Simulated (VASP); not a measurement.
VASP runs on LaCu5 (space group P6/mmm) share one base input (PBEsol GGA, plane waves, VASP's PBE PAW potentials (set 64)) and change the settings named in each case.

KPOINTS:
```
Automatic
0
G
  6 6 7
```

**POSCAR**
```
LaCu5
1
    5.1423070000     0.0000000000     0.0000000000
   -2.5711530000     4.4533690000     0.0000000000
    0.0000000000     0.0000000000     4.0845790000
La Cu
1 5
Direct
  0.0000000000   0.0000000000   0.0000000000
  0.0000000000   0.5000000000   0.5000000000
  0.5000000000   0.0000000000   0.5000000000
  0.5000000000   0.5000000000   0.5000000000
  0.3333330000   0.6666670000   0.0000000000
  0.6666670000   0.3333330000   0.0000000000
```

INCAR:
```
SYSTEM = LaCu5
PREC = Accurate; ENCUT = 300; LREAL = .False.
LASPH = .True.
EDIFF = 1E-6; NELM = 100; ALGO = Normal
LMAXMIX = 6
ISMEAR = -1; SIGMA = 0.1
GGA = PS
ISIF = 2
LWAVE = .False.; LCHARG = .False.
```

POTCAR, in this order: La Cu (PBE.64 set). Program: vasp_std.

```csv
change,E(σ→0) (eV/atom),pressure (GPa),−TS (eV)
base run,-4.6111,-4.58,-0.1234
"GGA removed, POTCAR La Cu (LDA.64 set)",-4.9566,[?],[?]
"GGA_COMPAT = .FALSE., LNONCOLLINEAR = .TRUE., LSORBIT = .TRUE., MAGMOM = 0.0 0.0 0.0 0.0 0.0 0.0 0.0 0.0 0.0 0.0 0.0 0.0 0.0 0.0 0.0 0.0 0.0 0.0, program vasp_ncl",-4.6667,[?],[?]
KPOINTS 1×1×1 Γ-centred mesh,-3.8618,1.37,-0.2458
```

**Question.** Some entries are withheld; supply them.

**Answer.** 
- GGA removed, POTCAR La Cu (LDA.64 set), pressure (GPa): -8.78
- GGA removed, POTCAR La Cu (LDA.64 set), −TS (eV): -0.1232
- GGA_COMPAT = .FALSE., LNONCOLLINEAR = .TRUE., LSORBIT = .TRUE., MAGMOM = 0.0 0.0 0.0 0.0 0.0 0.0 0.0 0.0 0.0 0.0 0.0 0.0 0.0 0.0 0.0 0.0 0.0 0.0, program vasp_ncl, pressure (GPa): -4.73
- GGA_COMPAT = .FALSE., LNONCOLLINEAR = .TRUE., LSORBIT = .TRUE., MAGMOM = 0.0 0.0 0.0 0.0 0.0 0.0 0.0 0.0 0.0 0.0 0.0 0.0 0.0 0.0 0.0 0.0 0.0 0.0, program vasp_ncl, −TS (eV): -0.1229

Energies of different potentials or functionals have different zeros.  At 300 eV the pressure can carry a Pulay error.

Left out are runs that ran out of time, are held back, or changed the cell or the kind of run, fixed moments of cells without a moment, rows past the twelfth, gaps on odd meshes, pressures of charged cells and columns that move by less than the noise.

The structure comes from a computed database's LaCu5 entry (P6/mmm); how it stands against other phases isn't given here. The cell was not relaxed at this level, its lattice was scaled by up to 2.5 %.
